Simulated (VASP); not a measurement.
Level of theory: modified Becke-Johnson potential (mBJ), VASP's PBE PAW potentials (set 64) (plane waves; VASP).

VASP input:

KPOINTS:
```
Automatic mesh
0
Gamma
6 6 6
0 0 0
```

POSCAR:
```
EuS
4.1549710
  0.0000000000   0.7071067825   0.7071067825
  0.7071067825   0.0000000000   0.7071067825
  0.7071067825   0.7071067825   0.0000000000
Eu S
1 1
Cartesian
  0.0000000000   0.0000000000   0.0000000000
  0.7071067825   0.7071067825   0.7071067825
```

File KPOINTS_OPT:
```
k-points along high-symmetry lines
11
Line-mode
Reciprocal
  0.000000   0.000000   0.000000 ! GAMMA
  0.500000   0.000000   0.500000 ! X

  0.500000   0.000000   0.500000 ! X
  0.625000   0.250000   0.625000 ! U

  0.375000   0.375000   0.750000 ! K
  0.000000   0.000000   0.000000 ! GAMMA

  0.000000   0.000000   0.000000 ! GAMMA
  0.500000   0.500000   0.500000 ! L

  0.500000   0.500000   0.500000 ! L
  0.500000   0.250000   0.750000 ! W

  0.500000   0.250000   0.750000 ! W
  0.500000   0.000000   0.500000 ! X
```

INCAR:
```
SYSTEM = EuS
PREC = Accurate
ENCUT = 520
EDIFF = 1E-6
NELM = 200
ALGO = Normal
LREAL = .FALSE.
LASPH = .TRUE.
ISMEAR = 0
SIGMA = 0.05
METAGGA = MBJ
LMIXTAU = .TRUE.
LMAXMIX = 6
LWAVE = .FALSE.
LCHARG = .FALSE.
ISIF = 0
```

POTCAR, in this order: Eu_2 S (PBE.64 set). Program: vasp_std. Read from the step before: WAVECAR.

Output of the run:

### OSZICAR
```
       N       E                     dE             d eps       ncg     rms          rms(c)
DAV:   1     0.560821971276E+03    0.56082E+03   -0.87524E-01   361   0.108E+01    0.592E+00
DAV:   2     0.560527055091E+03   -0.29492E+00   -0.21419E+00   376   0.128E+01    0.186E+01
DAV:   3     0.560185598223E+03   -0.34146E+00   -0.19185E-01   515   0.284E+00    0.229E+01
DAV:   4     0.560147988280E+03   -0.37610E-01   -0.96025E-03   434   0.815E-01    0.233E+01
DAV:   5     0.561035081843E+03    0.88709E+00   -0.13768E-01   599   0.269E+00    0.893E+00
DAV:   6     0.561571160070E+03    0.53608E+00   -0.92792E-02   548   0.292E+00    0.333E+00
DAV:   7     0.561513612906E+03   -0.57547E-01   -0.20246E-02   547   0.172E+00    0.291E+00
DAV:   8     0.561527461232E+03    0.13848E-01   -0.41056E-02   544   0.173E+00    0.524E+00
DAV:   9     0.561522514466E+03   -0.49468E-02   -0.24783E-03   394   0.458E-01    0.534E+00
DAV:  10     0.561642058990E+03    0.11954E+00   -0.24632E-02   406   0.150E+00    0.261E+00
DAV:  11     0.561752655282E+03    0.11060E+00   -0.14245E-02   547   0.995E-01    0.171E+00
DAV:  12     0.561842585831E+03    0.89931E-01   -0.10380E-03   519   0.343E-01    0.433E-01
DAV:  13     0.561867815558E+03    0.25230E-01   -0.74305E-04   463   0.274E-01    0.310E-01
DAV:  14     0.561915415396E+03    0.47600E-01   -0.30265E-03   575   0.443E-01    0.149E-01
DAV:  15     0.561921275774E+03    0.58604E-02   -0.68451E-04   505   0.197E-01    0.129E-01
DAV:  16     0.561922830282E+03    0.15545E-02   -0.24596E-05   441   0.479E-02    0.874E-02
DAV:  17     0.561926729244E+03    0.38990E-02   -0.22050E-05   452   0.397E-02    0.181E-02
DAV:  18     0.561929116760E+03    0.23875E-02   -0.63785E-06   489   0.203E-02    0.209E-02
DAV:  19     0.561928592797E+03   -0.52396E-03   -0.48188E-07   255   0.745E-03    0.163E-02
DAV:  20     0.561928583334E+03   -0.94630E-05   -0.94431E-08   212   0.637E-03    0.159E-02
DAV:  21     0.561927790307E+03   -0.79303E-03   -0.86217E-08   209   0.357E-03    0.482E-03
DAV:  22     0.561928059992E+03    0.26968E-03   -0.47524E-08   194   0.415E-03    0.738E-03
DAV:  23     0.561927671253E+03   -0.38874E-03   -0.42099E-08   194   0.316E-03    0.224E-03
DAV:  24     0.561927736945E+03    0.65692E-04   -0.26621E-08   194   0.314E-03    0.489E-04
DAV:  25     0.561927731875E+03   -0.50705E-05   -0.17853E-08   194   0.219E-03    0.987E-04
DAV:  26     0.561927683014E+03   -0.48861E-04   -0.12634E-08   194   0.198E-03    0.398E-04
DAV:  27     0.561927687342E+03    0.43277E-05   -0.84716E-09   194   0.142E-03    0.115E-04
DAV:  28     0.561927668567E+03   -0.18774E-04   -0.54314E-09   194   0.132E-03    0.264E-04
DAV:  29     0.561927667956E+03   -0.61141E-06   -0.37991E-09   194   0.921E-04
   1 F= 0.56192767E+03 E0= 0.56192767E+03  d E =-.238513E-14
       N       E                     dE             ncg
       N       E                     dE             ncg
       N       E                     dE             ncg
       N       E                     dE             ncg
       N       E                     dE             ncg
```

### OUTCAR
```
------------------------ aborting loop because EDIFF is reached ----------------------------------------
  volume of cell :       50.72
      direct lattice vectors                 reciprocal lattice vectors
     0.000000000  2.938008175  2.938008175    -0.170183325  0.170183325  0.170183325
     2.938008175  0.000000000  2.938008175     0.170183325 -0.170183325  0.170183325
     2.938008175  2.938008175  0.000000000     0.170183325  0.170183325 -0.170183325
  FREE ENERGIE OF THE ION-ELECTRON SYSTEM (eV)
  ---------------------------------------------------
  free  energy   TOTEN  =       561.9276679557 eV

  energy  without entropy=      561.9276679557  energy(sigma->0) =      561.92766796

     CMBJ =    1.0000

     CMBJA=   -0.0120

     CMBJB=    1.0230

     CMBJE=    0.5000

    CMBJ =    1.2838
```
(Selected blocks of OUTCAR.)

OUTCAR:
```
 val. band max:        2.0125563068   @ k =   0.0000   0.0000   0.0000

 cond. band min:       5.4362466248   @ k =   0.5000   0.5000   0.0000


 Fermi energy:         2.2666338595

 k-point     1 :       0.0000    0.0000    0.0000
  band No.  band energies     occupation
      1     -13.2410      2.00000
      2     -13.2410      2.00000
      3     -13.2410      2.00000
      4      -8.9431      2.00000
      5       2.0125      2.00000
      6       2.0125      2.00000
      7       2.0126      2.00000
      8       7.3108      0.00000
      9       7.3108      0.00000
     10       7.3108      0.00000
     11       7.7374      0.00000

 k-point     2 :       0.1667    0.0000    0.0000
  band No.  band energies     occupation
      1     -13.3936      2.00000
      2     -13.2472      2.00000
      3     -13.2472      2.00000
      4      -8.6850      2.00000
      5       1.2865      2.00000
      6       1.6519      2.00000
      7       1.6519      2.00000
      8       7.4326      0.00000
      9       7.7757      0.00000
     10       7.7757      0.00000
     11       8.7610      0.00000

 k-point     3 :       0.3333    0.0000    0.0000
  band No.  band energies     occupation
      1     -13.6627      2.00000
      2     -13.2595      2.00000
      3     -13.2595      2.00000
      4      -8.1846      2.00000
      5       0.1653      2.00000
      6       1.0852      2.00000
      7       1.0852      2.00000
      8       8.0498      0.00000
      9       9.0322      0.00000
     10       9.0323      0.00000
     11      10.3165      0.00000

 k-point     4 :       0.5000    0.0000    0.0000
  band No.  band energies     occupation
      1     -13.7836      2.00000
      2     -13.2656      2.00000
      3     -13.2656      2.00000
      4      -7.9351      2.00000
      5      -0.3156      2.00000
      6       0.8495      2.00000
      7       0.8495      2.00000
      8       9.1584      0.00000
      9       9.6916      0.00000
...
```

The 4f electrons are frozen in the core of the lanthanide potential, so 4f levels, which can set the real gap, and their magnetism are missing. mBJ is a potential without an energy functional, so only the levels count.

The compound is EuS in the rock salt structure. It was relaxed first. The cell's shape comes from a PBE relaxation.
